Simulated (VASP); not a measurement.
OSZICAR of a VASP run on Cd33Te31:

File OSZICAR:
```
...
RMM:   5    -0.142041970174E+03   -0.36947E-06   -0.40530E-05   496   0.108E-02
  91 F= -.14204197E+03 E0= -.14204197E+03  d E =-.600107E-02
       N       E                     dE             d eps       ncg     rms          rms(c)
DAV:   1    -0.142041799817E+03    0.16999E-03   -0.38516E-01   720   0.886E-01    0.884E-02
RMM:   2    -0.142041977201E+03   -0.17738E-03   -0.20059E-03   704   0.755E-02    0.183E-02
RMM:   3    -0.142042002137E+03   -0.24937E-04   -0.26665E-04   704   0.279E-02    0.163E-02
RMM:   4    -0.142042002422E+03   -0.28504E-06   -0.35668E-05   482   0.103E-02
  92 F= -.14204200E+03 E0= -.14204200E+03  d E =-.603332E-02
       N       E                     dE             d eps       ncg     rms          rms(c)
DAV:   1    -0.142041959663E+03    0.42475E-04   -0.77321E-02   736   0.396E-01    0.401E-02
RMM:   2    -0.142041996041E+03   -0.36378E-04   -0.40721E-04   704   0.341E-02    0.805E-03
RMM:   3    -0.142042001175E+03   -0.51340E-05   -0.54969E-05   510   0.127E-02    0.736E-03
RMM:   4    -0.142042001219E+03   -0.44711E-07   -0.73151E-06   376   0.450E-03
  93 F= -.14204200E+03 E0= -.14204200E+03  d E =-.603212E-02
       N       E                     dE             d eps       ncg     rms          rms(c)
DAV:   1    -0.142041694322E+03    0.30685E-03   -0.51068E+00   704   0.316E+00    0.228E-01
RMM:   2    -0.142043843376E+03   -0.21491E-02   -0.23945E-02   704   0.255E-01    0.544E-02
RMM:   3    -0.142044151418E+03   -0.30804E-03   -0.32028E-03   704   0.934E-02    0.583E-02
RMM:   4    -0.142044149434E+03    0.19845E-05   -0.40596E-04   705   0.338E-02    0.370E-02
RMM:   5    -0.142044150223E+03   -0.78935E-06   -0.95454E-05   622   0.163E-02
  94 F= -.14204415E+03 E0= -.14204415E+03  d E =-.214900E-02
       N       E                     dE             d eps       ncg     rms          rms(c)
DAV:   1    -0.142044487027E+03   -0.33759E-03   -0.63763E-01   736   0.111E+00    0.754E-02
RMM:   2    -0.142044757805E+03   -0.27078E-03   -0.30169E-03   704   0.904E-02    0.206E-02
RMM:   3    -0.142044797601E+03   -0.39796E-04   -0.40819E-04   700   0.333E-02    0.238E-02
RMM:   4    -0.142044797118E+03    0.48323E-06   -0.52337E-05   517   0.121E-02
  95 F= -.14204480E+03 E0= -.14204480E+03  d E =-.279590E-02
       N       E                     dE             d eps       ncg     rms          rms(c)
DAV:   1    -0.142044830707E+03   -0.33106E-04   -0.25499E+00   704   0.223E+00    0.160E-01
RMM:   2    -0.142045897926E+03   -0.10672E-02   -0.11992E-02   704   0.180E-01    0.398E-02
RMM:   3    -0.142046054376E+03   -0.15645E-03   -0.16125E-03   704   0.660E-02    0.428E-02
RMM:   4    -0.142046053652E+03    0.72434E-06   -0.20400E-04   699   0.239E-02    0.256E-02
RMM:   5    -0.142046055524E+03   -0.18718E-05   -0.46934E-05   498   0.114E-02
  96 F= -.14204606E+03 E0= -.14204606E+03  d E =-.405430E-02
       N       E                     dE             d eps       ncg     rms          rms(c)
DAV:   1    -0.142043132542E+03    0.29211E-02   -0.10184E+01   704   0.445E+00    0.318E-01
RMM:   2    -0.142047439570E+03   -0.43070E-02   -0.48017E-02   704   0.361E-01    0.787E-02
RMM:   3    -0.142048058770E+03   -0.61920E-03   -0.64176E-03   704   0.132E-01    0.851E-02
RMM:   4    -0.142048058404E+03    0.36640E-06   -0.81629E-04   705   0.481E-02    0.569E-02
RMM:   5    -0.142048058384E+03    0.20125E-07   -0.20292E-04   701   0.236E-02    0.149E-02
RMM:   6    -0.142048058130E+03    0.25377E-06   -0.30347E-05   473   0.874E-03
  97 F= -.14204806E+03 E0= -.14204806E+03  d E =-.605691E-02
       N       E                     dE             d eps       ncg     rms          rms(c)
DAV:   1    -0.142029389806E+03    0.18669E-01   -0.40806E+01   704   0.894E+00    0.647E-01
RMM:   2    -0.142046923515E+03   -0.17534E-01   -0.19528E-01   704   0.735E-01    0.163E-01
RMM:   3    -0.142049395823E+03   -0.24723E-02   -0.25693E-02   704   0.265E-01    0.169E-01
RMM:   4    -0.142049453142E+03   -0.57319E-04   -0.33615E-03   706   0.973E-02    0.136E-01
RMM:   5    -0.142049391579E+03    0.61562E-04   -0.92760E-04   705   0.495E-02    0.326E-02
RMM:   6    -0.142049398524E+03   -0.69445E-05   -0.10778E-04   632   0.168E-02    0.196E-02
RMM:   7    -0.142049394466E+03    0.40572E-05   -0.43495E-05   497   0.959E-03
  98 F= -.14204939E+03 E0= -.14204939E+03  d E =-.739325E-02
       N       E                     dE             d eps       ncg     rms          rms(c)
DAV:   1    -0.142044004119E+03    0.53944E-02   -0.10929E+01   704   0.461E+00    0.340E-01
RMM:   2    -0.142048608466E+03   -0.46043E-02   -0.51549E-02   704   0.376E-01    0.817E-02
RMM:   3    -0.142049270251E+03   -0.66179E-03   -0.68803E-03   704   0.137E-01    0.842E-02
RMM:   4    -0.142049271873E+03   -0.16222E-05   -0.87611E-04   705   0.499E-02    0.570E-02
RMM:   5    -0.142049269708E+03    0.21655E-05   -0.21239E-04   702   0.243E-02    0.145E-02
RMM:   6    -0.142049269778E+03   -0.70657E-07   -0.31700E-05   477   0.895E-03
  99 F= -.14204927E+03 E0= -.14204927E+03  d E =-.726856E-02
       N       E                     dE             d eps       ncg     rms          rms(c)
DAV:   1    -0.142048016006E+03    0.12537E-02   -0.30178E+00   736   0.244E+00    0.180E-01
RMM:   2    -0.142049285457E+03   -0.12695E-02   -0.14245E-02   704   0.197E-01    0.427E-02
RMM:   3    -0.142049469745E+03   -0.18429E-03   -0.19164E-03   704   0.722E-02    0.435E-02
RMM:   4    -0.142049468591E+03    0.11532E-05   -0.24323E-04   702   0.261E-02    0.268E-02
RMM:   5    -0.142049469448E+03   -0.85693E-06   -0.54507E-05   529   0.124E-02
 100 F= -.14204947E+03 E0= -.14204947E+03  d E =-.746823E-02
       N       E                     dE             d eps       ncg     rms          rms(c)
DAV:   1    -0.142047915255E+03    0.15533E-02   -0.10167E+01   704   0.446E+00    0.346E-01
RMM:   2    -0.142052347469E+03   -0.44322E-02   -0.49425E-02   704   0.368E-01    0.803E-02
RMM:   3    -0.142052985187E+03   -0.63772E-03   -0.66123E-03   704   0.135E-01    0.878E-02
RMM:   4    -0.142052991109E+03   -0.59221E-05   -0.84911E-04   705   0.494E-02    0.610E-02
RMM:   5    -0.142052990169E+03    0.93977E-06   -0.20617E-04   702   0.241E-02    0.152E-02
RMM:   6    -0.142052990772E+03   -0.60259E-06   -0.31615E-05   475   0.892E-03
 101 F= -.14205299E+03 E0= -.14205299E+03  d E =-.352132E-02
       N       E                     dE             d eps       ncg     rms          rms(c)
DAV:   1    -0.142034600546E+03    0.18390E-01   -0.42504E+01   704   0.911E+00    0.711E-01
RMM:   2    -0.142053402771E+03   -0.18802E-01   -0.20943E-01   704   0.764E-01    0.169E-01
RMM:   3    -0.142056052430E+03   -0.26497E-02   -0.27544E-02   704   0.276E-01    0.179E-01
RMM:   4    -0.142056127349E+03   -0.74918E-04   -0.36000E-03   705   0.102E-01    0.145E-01
RMM:   5    -0.142056070692E+03    0.56656E-04   -0.95831E-04   705   0.513E-02    0.332E-02
RMM:   6    -0.142056078680E+03   -0.79882E-05   -0.12270E-04   645   0.177E-02    0.203E-02
RMM:   7    -0.142056076567E+03    0.21136E-05   -0.41502E-05   499   0.955E-03
 102 F= -.14205608E+03 E0= -.14205608E+03  d E =-.660712E-02
       N       E                     dE             d eps       ncg     rms          rms(c)
DAV:   1    -0.142057107091E+03   -0.10284E-02   -0.22004E+00   744   0.224E+00    0.255E-01
RMM:   2    -0.142058367339E+03   -0.12602E-02   -0.14330E-02   704   0.205E-01    0.558E-02
RMM:   3    -0.142058543039E+03   -0.17570E-03   -0.19163E-03   704   0.770E-02    0.537E-02
RMM:   4    -0.142058547192E+03   -0.41523E-05   -0.27190E-04   706   0.288E-02    0.367E-02
RMM:   5    -0.142058549167E+03   -0.19752E-05   -0.75046E-05   584   0.144E-02
 103 F= -.14205855E+03 E0= -.14205855E+03  d E =-.247260E-02
       N       E                     dE             d eps       ncg     rms          rms(c)
DAV:   1    -0.142058925237E+03   -0.37805E-03   -0.43490E-01   736   0.996E-01    0.110E-01
RMM:   2    -0.142059179044E+03   -0.25381E-03   -0.28811E-03   704   0.918E-02    0.251E-02
RMM:   3    -0.142059215791E+03   -0.36747E-04   -0.39062E-04   704   0.347E-02    0.264E-02
RMM:   4    -0.142059217059E+03   -0.12687E-05   -0.56230E-05   547   0.130E-02
 104 F= -.14205922E+03 E0= -.14205922E+03  d E =-.314049E-02
       N       E                     dE             d eps       ncg     rms          rms(c)
DAV:   1    -0.142058664563E+03    0.55123E-03   -0.17405E+00   720   0.199E+00    0.227E-01
RMM:   2    -0.142059657519E+03   -0.99296E-03   -0.11365E-02   704   0.183E-01    0.499E-02
RMM:   3    -0.142059799327E+03   -0.14181E-03   -0.15286E-03   704   0.687E-02    0.487E-02
RMM:   4    -0.142059803687E+03   -0.43600E-05   -0.21649E-04   706   0.257E-02    0.333E-02
RMM:   5    -0.142059805715E+03   -0.20280E-05   -0.59501E-05   544   0.128E-02
 105 F= -.14205981E+03 E0= -.14205981E+03  d E =-.372915E-02
       N       E                     dE             d eps       ncg     rms          rms(c)
DAV:   1    -0.142059815966E+03   -0.12278E-04   -0.26576E+00   704   0.248E+00    0.233E-01
RMM:   2    -0.142061247267E+03   -0.14313E-02   -0.15868E-02   704   0.220E-01    0.530E-02
RMM:   3    -0.142061451946E+03   -0.20468E-03   -0.21588E-03   704   0.825E-02    0.574E-02
RMM:   4    -0.142061457050E+03   -0.51041E-05   -0.29854E-04   705   0.305E-02    0.406E-02
RMM:   5    -0.142061458326E+03   -0.12765E-05   -0.83459E-05   622   0.154E-02
 106 F= -.14206146E+03 E0= -.14206146E+03  d E =-.165261E-02
```

Problem. Which electronic solver shows in the log?

Solution. Each ionic step opens with blocked Davidson (the DAV line) and goes on with RMM-DIIS (the RMM lines). The INCAR had ALGO = Fast.

Problem. Can the final energy be trusted as converged?

Solution. The calculation finished and met its thresholds. It stopped with EDIFF = 1E-5, NELM = 100, NSW = 120 and EDIFFG = -0.03 after 106 ionic steps (PBE GGA, plane waves, VASP's PBE PAW potentials (set 64)). The cell is charged, with a uniform compensating background. The supercell is sampled at Γ alone, which is coarse: total energies, pressure and levels can be off, energies of defects by several tenths of an eV.

The cell is a supercell with a defect, built from CdTe (zinc blende): Cd_Te, charge -2. The run is not spin-polarised, so no state with unpaired spins was tried.
